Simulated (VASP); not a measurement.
Output of a VASP run:

File OSZICAR:
```
       N       E                     dE             d eps       ncg     rms          rms(c)
DAV:   1     0.258062581253E+03    0.25806E+03   -0.16718E+04 10104   0.128E+03
DAV:   2    -0.197565905357E+02   -0.27782E+03   -0.27033E+03 11864   0.354E+02
DAV:   3    -0.424624178813E+02   -0.22706E+02   -0.22267E+02 15184   0.800E+01
DAV:   4    -0.443737949743E+02   -0.19114E+01   -0.19031E+01 14984   0.205E+01
DAV:   5    -0.444746084753E+02   -0.10081E+00   -0.10077E+00 14104   0.401E+00    0.234E+01
DAV:   6    -0.429002617274E+02    0.15743E+01   -0.61765E+00 11648   0.132E+01    0.947E+00
DAV:   7    -0.428613682418E+02    0.38893E-01   -0.80043E-01 14736   0.438E+00    0.302E+00
DAV:   8    -0.428523204597E+02    0.90478E-02   -0.94454E-02 12784   0.167E+00    0.818E-01
DAV:   9    -0.428524830729E+02   -0.16261E-03   -0.68961E-03 13632   0.572E-01    0.296E-01
DAV:  10    -0.428525037686E+02   -0.20696E-04   -0.59697E-04 14160   0.154E-01    0.165E-01
DAV:  11    -0.428525487478E+02   -0.44979E-04   -0.10561E-04 12632   0.897E-02    0.413E-02
DAV:  12    -0.428525594358E+02   -0.10688E-04   -0.63316E-05 14136   0.491E-02    0.177E-02
DAV:  13    -0.428525551019E+02    0.43339E-05   -0.69389E-06 12576   0.210E-02    0.453E-03
DAV:  14    -0.428525549548E+02    0.14708E-06   -0.49999E-07  7432   0.516E-03
   1 F= -.42852555E+02 E0= -.42851513E+02  d E =-.208429E-02  mag=    -0.0000     0.0000    -0.0000
       N       E                     dE             ncg
```

OUTCAR:
```
------------------------ aborting loop because EDIFF is reached ----------------------------------------
  FORCE on cell =-STRESS in cart. coord.  units (eV):
  Direction    XX          YY          ZZ          XY          YZ          ZX
  --------------------------------------------------------------------------------------
  Total       -0.0091262      0.0128849     -0.0299209      0.0000000      0.0000000      0.0000000
  in kB       -0.1450710      0.2048196     -0.4756238      0.0000000      0.0000000      0.0000000
  external PRESSURE =      -0.1386251 kB  Pullay stress =       0.0000000 kB
  volume of cell :      100.79
      direct lattice vectors                 reciprocal lattice vectors
     1.847826254 -7.399571902  0.000000000     0.270588211 -0.067571477  0.000000000
     1.847826254  7.399571902  0.000000000     0.270588211  0.067571477  0.000000000
     0.000000000  0.000000000  3.685732820     0.000000000  0.000000000  0.271316465
 POSITION                                       TOTAL-FORCE (eV/Angst)
 -----------------------------------------------------------------------------------
      1.84783     -1.56028      0.92143         0.000000      0.011103      0.000000
      1.84783      1.56028      2.76430         0.000000     -0.011103      0.000000
      1.84783     -6.61496      0.92143         0.000000     -0.012570      0.000000
      1.84783      6.61496      2.76430         0.000000      0.012570      0.000000
      1.84783      3.69903      0.92143         0.000000      0.002396     -0.000000
      1.84783     -3.69903      2.76430         0.000000     -0.002396      0.000000
 -----------------------------------------------------------------------------------
    total drift:                               -0.000000     -0.000000     -0.000000
  FREE ENERGIE OF THE ION-ELECTRON SYSTEM (eV)
  ---------------------------------------------------
  free  energy   TOTEN  =       -42.8525549548 eV

  energy  without entropy=      -42.8504706612  energy(sigma->0) =      -42.85151281

 Ion:    1  E_soc:     -0.1414467

 Ion:    2  E_soc:     -0.1414467

 Ion:    3  E_soc:     -0.0005269

 Ion:    4  E_soc:     -0.0005269

 Ion:    5  E_soc:     -0.0005124

 Ion:    6  E_soc:     -0.0005124
```
(Selected blocks of OUTCAR.)

**POSCAR**
```
ZrSi2
1
    1.8478262542    -7.3995719021     0.0000000000
    1.8478262542     7.3995719021    -0.0000000000
    0.0000000000    -0.0000000000     3.6857328197
Zr Si
2 4
Direct
  0.6054303747   0.3945696253   0.2500000000
  0.3945696253   0.6054303747   0.7500000000
  0.9469825503   0.0530174497   0.2500000000
  0.0530174497   0.9469825503   0.7500000000
  0.2500509254   0.7499490746   0.2500000000
  0.7499490746   0.2500509254   0.7500000000
```

Q: Write an INCAR and KPOINTS that could have produced this output.

A: Several could match; the one computed here: the input of the run itself, PBE GGA with spin-orbit coupling, plane waves, VASP's PBE PAW potentials (set 64).

**INCAR**
```
SYSTEM=ZrSi2
PREC=Accurate; ENCUT=400; LREAL=.FALSE.
LASPH=.TRUE.
EDIFF=1E-6; NELM=100; ALGO=Normal
LMAXMIX=4
ISMEAR=0; SIGMA=0.05
GGA=PE; GGA_COMPAT=.FALSE.
MAGMOM=18*0; LSORBIT=.TRUE.
LWAVE=.FALSE.; LCHARG=.FALSE.
```

KPOINTS_OPT:
```
k-points along high-symmetry lines
5
Line-mode
Reciprocal
  0.000000   0.000000   0.000000 ! GAMMA
 -0.500000   0.500000   0.000000 ! Y

 -0.500000   0.500000   0.000000 ! Y
 -0.266052   0.733948   0.000000 ! C_0

  0.266052   0.266052   0.000000 ! SIGMA_0
  0.000000   0.000000   0.000000 ! GAMMA

  0.000000   0.000000   0.000000 ! GAMMA
  0.000000   0.000000   0.500000 ! Z

  0.000000   0.000000   0.500000 ! Z
  0.266052   0.266052   0.500000 ! A_0

 -0.266052   0.733948   0.500000 ! E_0
 -0.500000   0.500000   0.500000 ! T

 -0.500000   0.500000   0.500000 ! T
 -0.500000   0.500000   0.000000 ! Y

  0.000000   0.000000   0.000000 ! GAMMA
  0.000000   0.500000   0.000000 ! S

  0.000000   0.500000   0.000000 ! S
  0.000000   0.500000   0.500000 ! R

  0.000000   0.500000   0.500000 ! R
  0.000000   0.000000   0.500000 ! Z

  0.000000   0.000000   0.500000 ! Z
 -0.500000   0.500000   0.500000 ! T
```

File KPOINTS:
```
Automatic mesh
0
Gamma
8 8 8
0 0 0
```

POTCAR, in this order: Zr_sv Si (PBE.64 set). Program: vasp_ncl.

The compound is ZrSi2 in the sg63 structure. It was relaxed first.
